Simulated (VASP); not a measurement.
Data:

```xyz
2
Lattice="1.4642 -2.5361 0.0000 1.4642 2.5361 0.0000 0.0000 0.0000 4.6423" Properties=species:S:1:pos:R:3 pbc="T T T"
Ti     1.4642     0.8454     1.1606
Ti     1.4642    -0.8454     3.4817
```

The numbers are results of PBE GGA, VASP's PBE PAW potentials (set 64) (plane waves; VASP), not measurements. Numerical set-up: 480 eV cut-off, 18×18×10 Γ-centred mesh, first-order Methfessel-Paxton smearing of 0.10 eV, potentials Ti_sv.

Each row applies one change to this cell, which was relaxed at other settings and keeps the small stress of the first row; at a fixed cut-off the stress holds a Pulay part, so it need not integrate to ΔE exactly. Stress is in GPa, positive when the cell is compressed.

```tsv
change	ΔE (meV/atom)	σxx	σyy	σzz	largest shear component, with its sign (GPa)	largest force (eV/Å)
none	0.0	0.61	0.61	0.38	0.00	0.000
biaxial strain of +0.5 % in the xy plane	-0.2	-0.69	-0.69	-0.34	0.00	0.000
biaxial strain of -0.5 % in the xy plane	1.6	1.96	1.96	1.12	0.00	0.000
biaxial strain of +1.0 % in the xy plane	1.0	-1.93	-1.93	-1.02	0.00	0.000
biaxial strain of -1.0 % in the xy plane	4.7	3.36	3.36	1.90	0.00	0.000
biaxial strain of +1.5 % in the xy plane	3.6	-3.11	-3.11	-1.67	0.00	0.000
biaxial strain of -1.5 % in the xy plane	9.3	4.82	4.82	2.73	0.00	0.000
biaxial strain of +2.0 % in the xy plane	7.4	-4.25	-4.25	-2.31	0.00	0.000
biaxial strain of -2.0 % in the xy plane	15.4	6.34	6.34	3.59	0.00	0.000
biaxial strain of +2.5 % in the xy plane	12.5	-5.33	-5.33	-2.93	0.00	0.000
biaxial strain of -2.5 % in the xy plane	23.1	7.91	7.91	4.51	0.00	0.000
biaxial strain of +3.0 % in the xy plane	18.8	-6.36	-6.36	-3.52	0.00	0.000
biaxial strain of -3.0 % in the xy plane	32.5	9.53	9.53	5.49	0.00	0.000
```

Failed runs are left out, and for metals the shear rows, which the mesh's noise covers.

The compound is Ti in the hcp structure.
